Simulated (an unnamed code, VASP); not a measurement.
# HfTe2: VASP beside the unnamed code

One calculation is typed for both programs; each brings its own data sets. How far apart do they land? The cell is taken from a series of runs on this material, whose earlier steps may have relaxed, scaled, displaced or heated it; both programs get it as it stands.

Program: the unnamed code. Level of theory: plane waves, with VASP 6.6.1 beside it; PBEsol. Results are calculated unless marked as measured.

## Step 1: Starting point

The cell holds 3 atoms: 1 Hf and 2 Te. Cell: a = 3.803 Å, b = 3.861 Å, c = 30.424 Å, α = 90.0°, β = 90.0°, γ = 119.5°. Vacuum lies along c.

Coordinates:

```xyz
3
Lattice="3.8027 0.0000 0.0000 -1.9013 3.3604 0.0000 0.0000 0.0000 30.4240" Properties=species:S:1:pos:R:3
Hf    0.0000    0.0000   10.0000
Te    0.0000    2.2269   11.7982
Te    1.9013    1.1335    8.2018
```

## Step 2: VASP: zone-centre phonons, PBEsol

Second derivatives magnify differences that forces hide, and they need a tight electronic threshold.

Lines of VASP's logs that name or quote its potential files are left out.

INCAR

```
SYSTEM = HfTe2
PREC = Accurate
ENCUT = 500
EDIFF = 1E-08
NELM = 120
ISMEAR = 1
SIGMA = 0.2
LREAL = .FALSE.
ALGO = Normal
GGA = PS
NBANDS = 17
LASPH = .TRUE.
LORBIT = 11
LWAVE = .FALSE.
LCHARG = .FALSE.
ISIF = 2
IBRION = 8
GGA_COMPAT = .FALSE.
NELMDL = -8
KPAR = 2
```

POSCAR

```
HfTe2
1.0
    3.8026786861      0.0000000000      0.0000000000
   -1.9013393430      3.3604248414      0.0000000000
    0.0000000000      0.0000000000     30.4240000000
Hf Te
1 2
Direct
    0.0000000000      0.0000000000      0.3286878780
    0.3313464876      0.6626929752      0.3877928662
    0.6686535124      0.3373070248      0.2695828898
```

KPOINTS

```
Automatic mesh
0
Gamma
12 12 1
0 0 0
```

Potentials, in the order of the species: Hf_pv and Te (PBE family, release 64).

Command:

```bash
> mpirun -np 2 vasp_std
```

Numbers of over 12 decimals in the logs are rounded to 6 here.

The program printed:

```text
[banner, memory and clock lines left out]
running    2 mpi-ranks, on    1 nodes
 distrk:  each k-point on    1 cores,    2 groups
 distr:  one band on    1 cores,    1 groups

 POSCAR found type information on POSCAR HfTe
 POSCAR found :  2 types and       3 ions
|                                                                             |
|               ----> ADVICE to this user running VASP <----                  |
|                                                                             |
|     You enforced a specific xc type in the INCAR file but a different       |
|     [... a line on the potential file left out ...]
|     I HOPE YOU KNOW WHAT YOU ARE DOING!                                     |
|                                                                             |

 LDA part: xc-table for (Slater+PW92), standard interpolation
 POSCAR, INCAR and KPOINTS ok, starting setup
 FFT: planning ... GRIDC
 FFT: planning ... GRID_SOFT
 FFT: planning ... GRID
 WAVECAR not read
 entering main loop
       N       E                     dE             d eps       ncg     rms          rms(c)
DAV:   1     0.948171197249E+02    0.94817E+02   -0.85119E+03  1814   0.863E+02
DAV:   2    -0.112163918595E+02   -0.10603E+03   -0.10319E+03  1930   0.150E+02
DAV:   3    -0.204828451216E+02   -0.92665E+01   -0.92256E+01  2150   0.444E+01
DAV:   4    -0.207260167961E+02   -0.24317E+00   -0.24264E+00  2329   0.792E+00
DAV:   5    -0.207292251401E+02   -0.32083E-02   -0.32069E-02  2373   0.934E-01
DAV:   6    -0.207293067962E+02   -0.81656E-04   -0.81654E-04  2356   0.107E-01
DAV:   7    -0.207293083697E+02   -0.15736E-05   -0.15736E-05  2363   0.159E-02
DAV:   8    -0.207293084136E+02   -0.43885E-07   -0.43864E-07  2324   0.205E-03    0.457E+01
DAV:   9    -0.199993549107E+02    0.72995E+00   -0.23782E+00  1647   0.669E+00    0.315E+01
DAV:  10    -0.199240066705E+02    0.75348E-01   -0.15104E+00  1853   0.623E+00    0.852E+00
DAV:  11    -0.198604966459E+02    0.63510E-01   -0.30183E-01  1799   0.257E+00    0.815E-01
DAV:  12    -0.198590593744E+02    0.14373E-02   -0.26034E-02  2118   0.802E-01    0.956E-01
DAV:  13    -0.198581331229E+02    0.92625E-03   -0.62879E-03  2052   0.387E-01    0.324E-01
DAV:  14    -0.198582899740E+02   -0.15685E-03   -0.67889E-04  1845   0.129E-01    0.226E-01
[...]
DAV:  23    -0.198590010280E+02   -0.73324E-05   -0.15492E-07  1774   0.899E-04    0.900E-04
DAV:  24    -0.198590066134E+02   -0.55854E-05   -0.21025E-07  1781   0.912E-04    0.403E-04
DAV:  25    -0.198590086961E+02   -0.20827E-05   -0.30538E-08  1809   0.484E-04    0.384E-04
DAV:  26    -0.198590092135E+02   -0.51746E-06   -0.53846E-09  1584   0.178E-04    0.277E-04
DAV:  27    -0.198590094435E+02   -0.22995E-06   -0.81846E-10  1459   0.115E-04    0.931E-05
DAV:  28    -0.198590094888E+02   -0.45330E-07    0.45036E-10  1548   0.470E-05    0.114E-05
DAV:  29    -0.198590095113E+02   -0.22519E-07    0.56807E-10  1307   0.267E-05    0.205E-05
DAV:  30    -0.198590095187E+02   -0.74208E-08    0.61788E-10  1252   0.161E-05
   1 F= -.19859010E+02 E0= -.19859267E+02  d E =0.772568E-03
 Linear response reoptimize wavefunctions to high precision
DAV:   1    -0.198590095204E+02   -0.16357E-08    0.63372E-10  1377   0.783E-06
DAV:   2    -0.198590095204E+02   -0.20918E-10    0.63021E-10   925   0.332E-06
 Linear response DOF=           6
 Linear response progress:
  Degree of freedom:   1/  6
       N       E                     dE             d eps       ncg     rms          rms(c)
RMM:   1    -0.213780263310E+00   -0.21378E+00    0.48402E+00  1595   0.132E+01
RMM:   2    -0.222871954392E+00   -0.90917E-02   -0.39687E-02  2245   0.126E+00    0.427E-01
RMM:   3    -0.222487770926E+00    0.38418E-03   -0.22116E-03  3126   0.227E-01    0.127E-01
RMM:   4    -0.222194368834E+00    0.29340E-03   -0.19477E-04  3195   0.675E-02    0.111E-01
RMM:   5    -0.221866215099E+00    0.32815E-03   -0.43302E-05  2962   0.410E-02    0.112E-02
RMM:   6    -0.221826475539E+00    0.39740E-04   -0.47866E-06  3397   0.127E-02    0.260E-03
RMM:   7    -0.221833888261E+00   -0.74127E-05   -0.25868E-06  3079   0.433E-03    0.334E-03
RMM:   8    -0.221833370544E+00    0.51772E-06    0.84070E-07  3342   0.139E-03    0.193E-03
RMM:   9    -0.221833208331E+00    0.16221E-06    0.61132E-07  3367   0.537E-04    0.527E-04
RMM:  10    -0.221832923087E+00    0.28524E-06    0.59924E-07  3460   0.214E-04    0.353E-04
RMM:  11    -0.221832883356E+00    0.39731E-07    0.38631E-07  3562   0.972E-05    0.478E-05
RMM:  12    -0.221832804891E+00    0.78465E-07    0.29858E-07  3400   0.566E-05    0.798E-05
RMM:  13    -0.221832809077E+00   -0.41858E-08    0.21605E-07  3274   0.346E-05    0.232E-05
RMM:  14    -0.221832805761E+00    0.33158E-08    0.16539E-07  3345   0.213E-05    0.261E-05
RMM:  15    -0.221832810895E+00   -0.51338E-08    0.10239E-07  2681   0.142E-05    0.338E-05
RMM:  16    -0.221832807880E+00    0.30147E-08    0.33183E-08  2364   0.103E-05    0.247E-05
 first order change of Fermi-energy   0.14387E-02
 force on displaced ion       1 direction 1 :  -3.860   0.000   0.000
 Linear response progress:
  Degree of freedom:   2/  6
       N       E                     dE             d eps       ncg     rms          rms(c)
RMM:   1    -0.214697909243E+00   -0.21470E+00    0.48082E+00  1588   0.132E+01
[...]
RMM:   4    -0.268129992167E+00    0.31783E-03   -0.30495E-04  3326   0.856E-02    0.159E-01
RMM:   5    -0.267740884104E+00    0.38911E-03   -0.10116E-04  2980   0.538E-02    0.255E-02
RMM:   6    -0.267695854048E+00    0.45030E-04   -0.21888E-05  3364   0.202E-02    0.935E-03
RMM:   7    -0.267706048283E+00   -0.10194E-04   -0.79480E-06  3325   0.798E-03    0.590E-03
RMM:   8    -0.267720335928E+00   -0.14288E-04    0.14511E-05  3277   0.587E-03    0.225E-03
RMM:   9    -0.267718732658E+00    0.16033E-05    0.14641E-05  3185   0.283E-03    0.112E-03
RMM:  10    -0.267717718812E+00    0.10138E-05    0.10515E-05  3079   0.205E-03    0.782E-04
RMM:  11    -0.267718250663E+00   -0.53185E-06    0.64022E-06  3393   0.105E-03    0.463E-04
RMM:  12    -0.267717829244E+00    0.42142E-06    0.57334E-06  2974   0.683E-04    0.233E-04
RMM:  13    -0.267717070570E+00    0.75867E-06    0.36355E-06  3030   0.564E-04    0.340E-04
RMM:  14    -0.267717201226E+00   -0.13066E-06    0.22237E-06  3125   0.306E-04    0.180E-04
RMM:  15    -0.267717150317E+00    0.50909E-07    0.12817E-06  3103   0.211E-04    0.619E-05
RMM:  16    -0.267717202570E+00   -0.52253E-07    0.82307E-07  3199   0.150E-04    0.834E-05
RMM:  17    -0.267717216307E+00   -0.13737E-07    0.60125E-07  3126   0.124E-04    0.766E-05
RMM:  18    -0.267717173494E+00    0.42813E-07    0.43150E-07  3296   0.654E-05    0.466E-05
RMM:  19    -0.267717133346E+00    0.40148E-07    0.24188E-07  3247   0.457E-05    0.330E-05
RMM:  20    -0.267717125001E+00    0.83454E-08    0.13589E-07  3191   0.294E-05    0.795E-06
RMM:  21    -0.267717114838E+00    0.10163E-07    0.82160E-08  3185   0.216E-05    0.401E-06
RMM:  22    -0.267717113810E+00    0.10278E-08    0.51407E-08  3103   0.155E-05    0.376E-06
 first order change of Fermi-energy  -0.65209E-03
 force on displaced ion       1 direction 3 :   0.000   0.318 -13.214
 Linear response progress:
  Degree of freedom:   4/  6
       N       E                     dE             d eps       ncg     rms          rms(c)
RMM:   1    -0.419646631962E-01   -0.41965E-01    0.43325E-02  6139   0.102E+00
RMM:   2    -0.426444098846E-01   -0.67975E-03   -0.21737E-03  4766   0.243E-01    0.272E-01
RMM:   3    -0.427416279101E-01   -0.97218E-04   -0.26129E-04  4486   0.872E-02    0.170E-01
RMM:   4    -0.429221130956E-01   -0.18049E-03   -0.83424E-05  4422   0.500E-02    0.113E-02
RMM:   5    -0.429084957244E-01    0.13617E-04   -0.54949E-06  4637   0.132E-02    0.678E-03
RMM:   6    -0.428953290983E-01    0.13167E-04   -0.83766E-07  4609   0.526E-03    0.284E-03
RMM:   7    -0.428949454743E-01    0.38362E-06   -0.71472E-08  4899   0.151E-03    0.205E-03
RMM:   8    -0.428934861893E-01    0.14593E-05   -0.82822E-09  4633   0.569E-04    0.566E-04
RMM:   9    -0.428938340651E-01   -0.34788E-06    0.95027E-09  4915   0.203E-04    0.332E-04
RMM:  10    -0.428938545759E-01   -0.20511E-07   -0.15264E-09  4874   0.772E-05    0.949E-05
RMM:  11    -0.428938381623E-01    0.16414E-07    0.61601E-09  4946   0.263E-05    0.332E-05
RMM:  12    -0.428938118843E-01    0.26278E-07    0.22319E-10  4683   0.121E-05    0.485E-06
RMM:  13    -0.428938098442E-01    0.20401E-08   -0.62439E-10  4981   0.568E-06    0.117E-06
 first order change of Fermi-energy  -0.71398E-03
 force on displaced ion       2 direction 1 :  -3.342   0.001  -0.000
 Linear response progress:
  Degree of freedom:   5/  6
       N       E                     dE             d eps       ncg     rms          rms(c)
RMM:   1    -0.424314818128E-01   -0.42431E-01    0.44938E-02  3562   0.102E+00
RMM:   2    -0.431126001114E-01   -0.68112E-03   -0.22266E-03  2744   0.245E-01    0.278E-01
RMM:   3    -0.432081532965E-01   -0.95553E-04   -0.26677E-04  2545   0.888E-02    0.173E-01
RMM:   4    -0.433947309897E-01   -0.18658E-03   -0.87912E-05  2542   0.517E-02    0.122E-02
RMM:   5    -0.433812878350E-01    0.13443E-04   -0.54633E-06  2722   0.134E-02    0.695E-03
RMM:   6    -0.433676459155E-01    0.13642E-04   -0.91548E-07  2691   0.537E-03    0.289E-03
RMM:   7    -0.433666644255E-01    0.98149E-06   -0.80778E-08  2834   0.148E-03    0.209E-03
RMM:   8    -0.433654799769E-01    0.11844E-05   -0.11058E-09  2789   0.555E-04    0.567E-04
RMM:   9    -0.433656845368E-01   -0.20456E-06   -0.11036E-08  2845   0.181E-04    0.218E-04
RMM:  10    -0.433658380111E-01   -0.15347E-06   -0.27658E-09  2751   0.863E-05    0.217E-05
RMM:  11    -0.433658226266E-01    0.15384E-07    0.61759E-09  2869   0.260E-05    0.115E-05
RMM:  12    -0.433657952802E-01    0.27346E-07   -0.92826E-11  2705   0.117E-05    0.934E-06
RMM:  13    -0.433657986374E-01   -0.33572E-08   -0.39696E-10  2645   0.685E-06    0.172E-06
 first order change of Fermi-energy   0.10139E-01
 force on displaced ion       2 direction 2 :  -0.000  -3.397   0.139
 Linear response progress:
  Degree of freedom:   6/  6
       N       E                     dE             d eps       ncg     rms          rms(c)
RMM:   1    -0.792266409218E-01   -0.79227E-01    0.69007E-02  3546   0.109E+00
RMM:   2    -0.792677749344E-01   -0.41134E-04   -0.26077E-03  2792   0.264E-01    0.459E-01
RMM:   3    -0.791808537808E-01    0.86921E-04   -0.44887E-04  2559   0.106E-01    0.253E-01
RMM:   4    -0.792036090969E-01   -0.22755E-04   -0.84155E-05  2589   0.461E-02    0.652E-02
RMM:   5    -0.792106884945E-01   -0.70794E-05   -0.15185E-05  2531   0.198E-02    0.137E-02
RMM:   6    -0.791979200789E-01    0.12768E-04   -0.15425E-06  2717   0.699E-03    0.721E-03
RMM:   7    -0.791932733223E-01    0.46468E-05   -0.25448E-07  2766   0.287E-03    0.258E-03
RMM:   8    -0.791971592998E-01   -0.38860E-05   -0.11378E-07  2653   0.139E-03    0.214E-03
RMM:   9    -0.791979666133E-01   -0.80731E-06   -0.21670E-08  2716   0.531E-04    0.429E-04
RMM:  10    -0.791983334462E-01   -0.36683E-06   -0.32896E-09  2730   0.240E-04    0.372E-04
RMM:  11    -0.791994199643E-01   -0.10865E-05   -0.16451E-08  2705   0.290E-04    0.317E-04
RMM:  12    -0.791995983856E-01   -0.17842E-06   -0.20973E-09  2764   0.101E-04    0.199E-04
RMM:  13    -0.792002079119E-01   -0.60953E-06   -0.14872E-08  2816   0.238E-04    0.173E-04
RMM:  14    -0.792002279125E-01   -0.20001E-07   -0.62549E-09  2819   0.562E-05    0.590E-05
RMM:  15    -0.792003192225E-01   -0.91310E-07   -0.12418E-08  2858   0.787E-05    0.392E-05
RMM:  16    -0.792003220757E-01   -0.28532E-08    0.81234E-09  2716   0.246E-05    0.429E-05
 first order change of Fermi-energy   0.12668E-01
 force on displaced ion       2 direction 3 :   0.000   0.151  -8.267
 Linear response finished
```

From OUTCAR (step 2):

```text
ion  position               nearest neighbor table
   1  0.000  0.000  0.329-   3 2.85   2 2.85   3 2.85   2 2.85   3 2.86   2 2.86
   2  0.331  0.663  0.388-   1 2.85   1 2.85   1 2.86
   3  0.669  0.337  0.270-   1 2.85   1 2.85   1 2.86

  LATTYP: Found a base centered orthorhombic cell.
 ALAT       =     3.8026786861
 B/A-ratio  =     1.7673987832
 C/A-ratio  =     8.0006759738

 Subroutine GETGRP returns: Found  4 space group operations
 (whereof  2 operations were pure point group operations)

The static configuration has the point symmetry C_1h.
 The point group associated with its full space group is C_2h.

 Found     43 irreducible k-points:

   k-points           NKPTS =     43   k-points in BZ     NKDIM =     43   number of bands    NBANDS=     17

   dimension x,y,z NGX =    28 NGY =   28 NGZ =  224
   dimension x,y,z NGXF=    56 NGYF=   56 NGZF=  448

   ENCUT  =  500.0 eV  36.75 Ry    6.06 a.u.   6.93  7.04 55.47*2*pi/ulx,y,z

   NELECT =      22.0000    total number of electrons

 k-points in reciprocal lattice and weights: Automatic mesh
   0.00000000  0.00000000  0.00000000       0.007
   0.08333333  0.00000000  0.00000000       0.028
   0.16666667 -0.00000000  0.00000000       0.028
   0.25000000  0.00000000  0.00000000       0.028
   0.33333333  0.00000000  0.00000000       0.028
   0.41666667  0.00000000  0.00000000       0.028
   0.50000000  0.00000000  0.00000000       0.014
   0.00000000  0.08333333  0.00000000       0.014
   0.08333333  0.08333333  0.00000000       0.028
[...]
0.16666667  0.41666667  0.00000000       0.014
   0.00000000  0.50000000  0.00000000       0.007

 average (electrostatic) potential at core
       1 -45.1916       2 -96.1548       3 -96.1548

  Total        0.8537569      0.1067921     -0.0409108      0.0000000      0.0000397      0.0000000
  in kB        3.5183956      0.4400980     -0.1685964      0.0000000      0.0001636      0.0000000
  external PRESSURE =       1.2632991 kB  Pullay stress =       0.0000000 kB

  energy-cutoff  :      500.00
  volume of cell :      388.78
      direct lattice vectors                 reciprocal lattice vectors
     3.802678686  0.000000000  0.000000000     0.262972521  0.148790711  0.000000000
    -1.901339343  3.360424841  0.000000000     0.000000000  0.297581421  0.000000000
     0.000000000  0.000000000 30.424000000     0.000000000  0.000000000  0.032868788

 POSITION                                       TOTAL-FORCE (eV/Angst)
 -----------------------------------------------------------------------------------
      0.00000      0.00000     10.00000         0.000000      0.000000      0.000000
      0.00000      2.22693     11.79821        -0.000000     -0.000033     -0.009367
      1.90134      1.13349      8.20179         0.000000      0.000033      0.009367
 -----------------------------------------------------------------------------------
    total drift:                                0.000000      0.000000      0.000001

 Eigenvectors and eigenvalues of the dynamical matrix
 ----------------------------------------------------

   1 f  =    5.547033 THz    34.853034 2PiTHz  185.029094 cm-1    22.940674 meV
             X         Y         Z           dx          dy          dz
      0.000000  0.000000 10.000000     0.000000    0.026544   -0.766701
      0.000000  2.226930 11.798210    -0.000000   -0.015400    0.453316
      1.901339  1.133495  8.201790    -0.000000   -0.015400    0.453316

   2 f  =    4.361954 THz    27.406967 2PiTHz  145.499135 cm-1    18.039585 meV
             X         Y         Z           dx          dy          dz
      0.000000  0.000000 10.000000    -0.000000   -0.000000   -0.000000
      0.000000  2.226930 11.798210    -0.000000   -0.018497    0.706865
      1.901339  1.133495  8.201790     0.000000    0.018497   -0.706865

   3 f  =    3.073603 THz    19.312017 2PiTHz  102.524358 cm-1    12.711395 meV
             X         Y         Z           dx          dy          dz
      0.000000  0.000000 10.000000    -0.000000   -0.765298   -0.026397
      0.000000  2.226930 11.798210     0.000000    0.454500    0.015524
      1.901339  1.133495  8.201790     0.000000    0.454500    0.015524

   4 f  =    3.015578 THz    18.947434 2PiTHz  100.588847 cm-1    12.471422 meV
             X         Y         Z           dx          dy          dz
      0.000000  0.000000 10.000000     0.000000    0.000000    0.000000
      0.000000  2.226930 11.798210    -0.707107   -0.000000   -0.000000
      1.901339  1.133495  8.201790     0.707107    0.000000    0.000000

   5 f  =    3.014674 THz    18.941758 2PiTHz  100.558715 cm-1    12.467686 meV
             X         Y         Z           dx          dy          dz
      0.000000  0.000000 10.000000     0.000000    0.000000   -0.000000
      0.000000  2.226930 11.798210    -0.000000    0.706865    0.018497
      1.901339  1.133495  8.201790     0.000000   -0.706865   -0.018497

   6 f  =    2.998895 THz    18.842611 2PiTHz  100.032358 cm-1    12.402426 meV
             X         Y         Z           dx          dy          dz
      0.000000  0.000000 10.000000    -0.766659    0.000000    0.000000
      0.000000  2.226930 11.798210     0.454001   -0.000000   -0.000000
      1.901339  1.133495  8.201790     0.454001   -0.000000   -0.000000

   7 f/i=    0.000390 THz     0.002448 2PiTHz    0.012996 cm-1     0.001611 meV
             X         Y         Z           dx          dy          dz
      0.000000  0.000000 10.000000    -0.000000   -0.039204   -0.640282
      0.000000  2.226930 11.798210    -0.000000   -0.033107   -0.541438
      1.901339  1.133495  8.201790    -0.000000   -0.033107   -0.541438

   8 f/i=    0.002051 THz     0.012885 2PiTHz    0.068406 cm-1     0.008481 meV
             X         Y         Z           dx          dy          dz
      0.000000  0.000000 10.000000     0.642055   -0.000000   -0.000000
      0.000000  2.226930 11.798210     0.542110   -0.000000   -0.000000
      1.901339  1.133495  8.201790     0.542110   -0.000000   -0.000000

   9 f/i=    0.006704 THz     0.042122 2PiTHz    0.223620 cm-1     0.027725 meV
             X         Y         Z           dx          dy          dz
      0.000000  0.000000 10.000000     0.000000    0.641933   -0.038870
      0.000000  2.226930 11.798210     0.000000    0.540460   -0.033304
      1.901339  1.133495  8.201790     0.000000    0.540460   -0.033304

 ELASTIC MODULI CONTR FROM IONIC RELAXATION (kBar)
 Direction    XX          YY          ZZ          XY          YZ          ZX
 --------------------------------------------------------------------------------
 XX         -76.5793    -41.5533   -125.4146     -0.0000     49.1094      0.0000
 YY         -41.5533    -70.9829   -121.8536     -0.0000    -42.7013     -0.0000
 ZZ        -125.4146   -121.8536   -265.1547     -0.0000      3.3952      0.0000
 XY          -0.0000     -0.0000     -0.0000    -21.6694     -0.0000     49.4060
 YZ          49.1094    -42.7013      3.3952     -0.0000   -130.7860     -0.0000
 ZX           0.0000     -0.0000      0.0000     49.4060     -0.0000   -112.6451
 --------------------------------------------------------------------------------
```

(Continued in part 2 of 2.)

[Lines on the potential files, build, host, timing and source positions are cut from VASP's logs without a mark.]

[Logs are printed without paths, hosts, clocks, repeated set-up lines and the standing remarks that a program may print on its own settings, such as how far it seeks lower states.]

[Hosts, paths, dates, database ids (printed as entryN), source tags and the programs' standing remarks are cut or masked in the printed files.]

[VASP runs that did not converge can be left out without a line of their own.]
